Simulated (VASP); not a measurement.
Level of theory: PBEsol GGA, VASP's PBE PAW potentials (set 64) (plane waves; VASP).

Gaps are without spin-orbit coupling.

Question: Order these relaxed crystals by band gap, smallest first: TlF, Pbcm (57); CsCaF3, Pm-3m (221); Cd4TeSe3, Pmm2 (25); Al2O3, R-3c (167).

Answer: Cd4TeSe3, Pmm2 (25) (0.33 eV), TlF, Pbcm (57) (2.77 eV), Al2O3, R-3c (167) (6.04 eV), CsCaF3, Pm-3m (221) (7.04 eV)
